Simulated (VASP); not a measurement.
# FeSi2 (Linzhiite) (P4/mmm) in VASP: a series of runs

Runs on FeSi2 (Linzhiite). Level: PBEsol. Tasks: optical spectrum, density of states, electric field gradients.

All numbers are computed with VASP 6.6.1; they aren't measurements. Logs are shortened: lines on timing, memory, paths and dates and some standing lists are left out, and cuts for length are marked.

### 1 Starting point

It takes space group P4/mmm (No. 123, tetragonal). The conventional cell has a = 2.684 Å, b = 2.684 Å, c = 5.128 Å, α = 90.00°, β = 90.00°, γ = 90.00°. Fe (site symmetry 4/mmm) has 8 Si at 2.35 Å and 4 Fe at 2.68 Å as nearest neighbours. Si (site symmetry 4mm) is surrounded by 4 Fe at 2.35 Å and 5 Si at 2.36 to 2.68 Å.

### 2 Optical spectrum, PBEsol, collinear spin, ferromagnetic start

INCAR

```
SYSTEM = FeSi2
PREC = Accurate ; ENCUT = 520
EDIFF = 1E-6 ; ISMEAR = 0
SIGMA = 0.02 ; LREAL = .False.
LASPH = .True. ; NELM = 120
ALGO = Normal ; ISIF = 2
LWAVE = .False. ; LCHARG = .False.
ISPIN = 2 ; MAGMOM = 3 0 0
LORBIT = 11 ; LMAXMIX = 4
GGA = PS ; LOPTICS = .True.
NBANDS = 40 ; NEDOS = 1000
CSHIFT = 0.1
```

KPOINTS

```
Automatic mesh
0
Gamma
  10 10 5
  0 0 0
```

POSCAR

```
FeSi2
1.0
    2.6840000000      0.0000000000      0.0000000000
    0.0000000000      2.6840000000      0.0000000000
    0.0000000000      0.0000000000      5.1280000000
Fe Si
1 2
Direct
    0.0000000000      0.0000000000      0.0000000000
    0.5000000000      0.5000000000      0.7300000000
    0.5000000000      0.5000000000      0.2700000000
```

Potentials or basis: VASP PAW PBE potentials, release 64 (Fe, Si).

Launch:

```
> cat potpaw_PBE.64/Fe/POTCAR potpaw_PBE.64/Si/POTCAR > POTCAR
> mpirun -np 1 vasp_std > vasp.out
```

OUTCAR:

```text
SYSTEM = FeSi2
   PREC = Accurate
   ENCUT = 520
   EDIFF = 1E-6
   ISMEAR = 0
   LREAL = .False.
   LASPH = .True.
   NELM = 120
   ISIF = 2
   ISPIN = 2
   LORBIT = 11
   GGA = PS

 ion  position               nearest neighbor table
   1  0.000  0.000  0.000-   2 2.35   3 2.35   2 2.35   3 2.35   2 2.35   3 2.35   2 2.35   3 2.35

   2  0.500  0.500  0.730-   1 2.35   1 2.35   1 2.35   1 2.35   3 2.36   3 2.77
   3  0.500  0.500  0.270-   1 2.35   1 2.35   1 2.35   1 2.35   2 2.36   2 2.77

  LATTYP: Found a simple tetragonal cell.
 ALAT       =     2.6840000000
 C/A-ratio  =     1.9105812221

  Lattice vectors:

 A1 = (   2.6840000000,   0.0000000000,   0.0000000000)
 A2 = (   0.0000000000,   2.6840000000,   0.0000000000)
 A3 = (   0.0000000000,   0.0000000000,   5.1280000000)

Analysis of symmetry for initial positions (statically):
=====================================================================
 Subroutine PRICEL returns:
 Original cell was already a primitive cell.

 Routine SETGRP: Setting up the symmetry group for a
 simple tetragonal supercell.

 Subroutine GETGRP returns: Found 16 space group operations
 (whereof 16 operations were pure point group operations)
 out of a pool of 16 trial point group operations.

The static configuration has the point symmetry D_4h.

Analysis of symmetry for dynamics (positions and initial velocities):
=====================================================================
 Subroutine PRICEL returns:
 Original cell was already a primitive cell.

 Routine SETGRP: Setting up the symmetry group for a
 simple tetragonal supercell.

 Subroutine GETGRP returns: Found 16 space group operations
 (whereof 16 operations were pure point group operations)
 out of a pool of 16 trial point group operations.

The dynamic configuration has the point symmetry D_4h.

Analysis of structural, dynamic, and magnetic symmetry:
=====================================================================
 Subroutine PRICEL returns:
 Original cell was already a primitive cell.

 Routine SETGRP: Setting up the symmetry group for a
 simple tetragonal supercell.

 Subroutine GETGRP returns: Found 16 space group operations
 (whereof 16 operations were pure point group operations)
 out of a pool of 16 trial point group operations.

The overall configuration has the point symmetry D_4h.

 Subroutine INISYM returns: Found 16 space group operations
 (whereof 16 operations are pure point group operations),
 and found     1 'primitive' translations

----------------------------------------------------------------------------------------

                                     Primitive cell

  volume of cell :      36.9414

  direct lattice vectors                    reciprocal lattice vectors
     2.684000000  0.000000000  0.000000000     0.372578241  0.000000000  0.000000000
     0.000000000  2.684000000  0.000000000     0.000000000  0.372578241  0.000000000
     0.000000000  0.000000000  5.128000000     0.000000000  0.000000000  0.195007800

  length of vectors
     2.684000000  2.684000000  5.128000000     0.372578241  0.372578241  0.195007800

  position of ions in fractional coordinates (direct lattice)
     0.000000000  0.000000000  0.000000000
     0.500000000  0.500000000  0.730000000
     0.500000000  0.500000000  0.270000000

  ion indices of the primitive-cell ions
[... 126 lines left out ...]
  energy without entropy =      -21.94803992  energy(sigma->0) =      -21.94820131

 E-fermi :   9.9489     XC(G=0): -12.0757

 val. band max:        9.9189020079   @ k =   0.5000   0.4000   0.2000
 cond. band min:       9.9498969984   @ k =   0.5000   0.4000   0.0000
 fundamental gap:      0.0309949905
 Fermi energy:         9.9489205181

 spin component 1

 k-point     1 :       0.0000    0.0000    0.0000
  band No.  band energies     occupation
      1      -4.0355      1.00000
      2       0.7219      1.00000
      3       1.9444      1.00000
      4       6.3218      1.00000
      5       8.2665      1.00000
      6       8.4018      1.00000
[... 541 lines left out ...]
     19      26.3815      0.00000
     20      26.6556      0.00000

 [... further k-points ...]

 spin component 2

 k-point     1 :       0.0000    0.0000    0.0000
  band No.  band energies     occupation
      1      -4.0354      1.00000
      2       0.7219      1.00000
      3       1.9445      1.00000
      4       6.3219      1.00000
      5       8.2665      1.00000
      6       8.4018      1.00000
[... 541 lines left out ...]
     19      26.3815      0.00000
     20      26.6556      0.00000

 [... further k-points ...]

 [bands above 20 left out]

------------------------ aborting loop because EDIFF is reached ----------------------------------------

  FORCE on cell =-STRESS in cart. coord.  units (eV):
  Direction    XX          YY          ZZ          XY          YZ          ZX
  --------------------------------------------------------------------------------------
  -------------------------------------------------------------------------------------
  Total       -0.1126932     -0.1126932     -0.5831637      0.0000000      0.0000000     -0.0000000
  in kB       -4.8875946     -4.8875946    -25.2922817      0.0000000      0.0000000     -0.0000000
  external PRESSURE =     -11.6891570 kB  Pullay stress =       0.0000000 kB

 VOLUME and BASIS-vectors are now :
 -----------------------------------------------------------------------------
  energy-cutoff  :      520.00
  volume of cell :       36.94
      direct lattice vectors                 reciprocal lattice vectors
     2.684000000  0.000000000  0.000000000     0.372578241  0.000000000  0.000000000
     0.000000000  2.684000000  0.000000000     0.000000000  0.372578241  0.000000000
     0.000000000  0.000000000  5.128000000     0.000000000  0.000000000  0.195007800

 POSITION                                       TOTAL-FORCE (eV/Angst)
 -----------------------------------------------------------------------------------
      0.00000      0.00000      0.00000         0.000000      0.000000      0.000000
      1.34200      1.34200      3.74344        -0.000000     -0.000000     -0.248601
      1.34200      1.34200      1.38456         0.000000     -0.000000      0.248601
 -----------------------------------------------------------------------------------
    total drift:                                0.000000      0.000000      0.000000

  FREE ENERGIE OF THE ION-ELECTRON SYSTEM (eV)
  ---------------------------------------------------
  free  energy   TOTEN  =       -21.9483627042 eV

  energy  without entropy=      -21.9480399229  energy(sigma->0) =      -21.94820131

 electrical conductivity sigma (Mega S m-1) (frequency dependency in vasprun.xml)
  --------------------------------------------------------------------------------------
       0.006       0.000       0.000
       0.000       0.006       0.000
       0.000      -0.000       0.006

  frequency dependent IMAGINARY DIELECTRIC FUNCTION (independent particle, no local field effects) density-density
     E(ev)      X         Y         Z        XY        YZ        ZX
  --------------------------------------------------------------------------------------------------------------
     0.00000     0.00000     0.00000     0.00000     0.00000     0.00000     0.00000
     0.66722    19.78637    19.78637    49.88550     0.00000    -0.00000     0.00000
     1.33445    18.52563    18.52563     7.54141    -0.00000     0.00000     0.00000
     2.00167    17.46655    17.46655     5.67701    -0.00000    -0.00000     0.00000
     2.66890    19.01278    19.01278    10.52993    -0.00000     0.00000     0.00000
     3.33612    11.32452    11.32452    18.91852    -0.00000     0.00000     0.00000
[... 92 lines left out ...]
    65.38800     0.00037     0.00037     0.00038     0.00000     0.00000     0.00000
    66.05523     0.00036     0.00036     0.00036     0.00000     0.00000     0.00000

  frequency dependent      REAL DIELECTRIC FUNCTION (independent particle, no local field effects) density-density
     E(ev)        X           Y           Z          XY          YZ          ZX
  --------------------------------------------------------------------------------------------------------------
     0.00000    55.05334    55.05334    77.98719    -0.00000    -0.00000     0.00000
     0.66722    21.00606    21.00606    16.36067    -0.00000    -0.00000    -0.00000
     1.33445    15.01165    15.01165     7.13423    -0.00000     0.00000     0.00000
     2.00167    18.68435    18.68435    15.29859    -0.00000     0.00000     0.00000
     2.66890     6.31955     6.31955    18.19222    -0.00000     0.00000     0.00000
     3.33612     6.55280     6.55280    16.64289    -0.00000     0.00000    -0.00000
[... 92 lines left out ...]
    65.38800     0.88605     0.88605     0.88485     0.00000    -0.00000    -0.00000
    66.05523     0.88849     0.88849     0.88733     0.00000    -0.00000    -0.00000

  frequency dependent IMAGINARY DIELECTRIC FUNCTION (independent particle, no local field effects) current-current
     E(ev)      X         Y         Z        XY        YZ        ZX
  --------------------------------------------------------------------------------------------------------------
     0.00000   162.61227   162.61227   229.10971     0.00000    -0.00000     0.00000
     0.66722    25.25699    25.25699    53.09472     0.00000    -0.00000     0.00000
     1.33445    20.54067    20.54067     8.43585     0.00000    -0.00000    -0.00000
     2.00167    19.19497    19.19497     7.11460     0.00000     0.00000     0.00000
     2.66890    19.39335    19.39335    11.81140     0.00000     0.00000     0.00000
     3.33612    11.64207    11.64207    19.84658     0.00000    -0.00000    -0.00000
[... 92 lines left out ...]
    65.38800     0.00002     0.00002     0.00002    -0.00000     0.00000    -0.00000
    66.05523     0.00002     0.00002     0.00002    -0.00000     0.00000    -0.00000

  frequency dependent      REAL DIELECTRIC FUNCTION (independent particle, no local field effects) current-current
     E(ev)        X           Y           Z          XY          YZ          ZX
  --------------------------------------------------------------------------------------------------------------
     0.00000    46.42686    46.42686    59.87447     0.00000    -0.00000     0.00000
     0.66722    15.54650    15.54650     2.61287     0.00000    -0.00000    -0.00000
     1.33445    12.42207    12.42207     6.52965     0.00000     0.00000    -0.00000
     2.00167    16.98332    16.98332    14.96753    -0.00000     0.00000    -0.00000
     2.66890     4.98729     4.98729    17.53295    -0.00000    -0.00000    -0.00000
     3.33612     5.89827     5.89827    15.56860    -0.00000    -0.00000    -0.00000
[... 92 lines left out ...]
    65.38800     0.88616     0.88616     0.88506    -0.00000    -0.00000     0.00000
    66.05523     0.88860     0.88860     0.88752    -0.00000    -0.00000     0.00000

 total charge

# of ion       s       p       d       tot
------------------------------------------
    1        0.468   0.705   6.709   7.882
    2        0.733   0.892   0.000   1.625
    3        0.733   0.892   0.000   1.625
--------------------------------------------------
tot          1.934   2.490   6.709  11.133

 magnetization (x)

# of ion       s       p       d       tot
------------------------------------------
    1       -0.000  -0.000   0.000   0.000
    2        0.000  -0.000   0.000  -0.000
    3        0.000  -0.000   0.000  -0.000
--------------------------------------------------
tot         -0.000  -0.000   0.000   0.000
```

Run time: 1.7 min. Hardware: 1 thread of Intel Xeon 6975P-C (Granite Rapids), shared host; peak memory 0.33 GiB.

What came out:

```
Free energy                                           : -21.9484 eV
Pressure                                              : -1.2 GPa
Largest force                                         : 0.249 eV/Å
Band gap on the k mesh                                : none (metal or under the smearing width)
Net moment                                            : 0.00 μB per cell
Valence electrons inside the program's atomic spheres : Fe 7.88; Si 1.62
```

Forces in eV/Å, atoms in the order of the input:
```
Fe   0.000  0.000  0.000
Si   0.000  0.000 -0.249
Si   0.000  0.000  0.249
```

Dielectric function (mean over the directions given):
```
energy (eV)  real part  imaginary part
       0.27      67.17           32.79
       0.93       6.83           16.62
       1.60      14.38           10.18
       2.27      13.26           19.21
       2.94       8.20           14.19
       3.60       9.08           14.18
       4.34       8.06           17.95
       5.00       4.47           15.56
       5.67      -5.37           18.40
       6.34      -4.71           14.90
       7.01      -6.41           10.80
       7.67      -5.71            7.93
       8.41      -5.85            5.06
       9.07      -4.26            3.25
       9.74      -4.16            2.86
      10.41      -3.06            2.13
      11.08      -3.02            2.14
      11.74      -2.08            1.61
      12.48      -1.96            1.32
      13.14      -1.81            0.98
      13.81      -1.37            0.85
      14.48      -1.28            1.06
      15.15      -1.12            0.66
      15.81      -0.87            0.58
      16.55      -0.75            0.55
      17.21      -0.57            0.38
      17.88      -0.41            0.48
      18.55      -0.34            0.38
      19.22      -0.30            0.33
      19.95      -0.13            0.23
```

Caveat: the starting moments collapsed, and a magnetic state may lie lower; spectra need much finer meshes, so this one isn't converged; independent-particle spectra lack excitons; the intraband (Drude) part of a metal's response may be missing; the PAW data sets were made with another functional, which shifts forces and pressure a little.

(Part 1 of 2 ends here.)
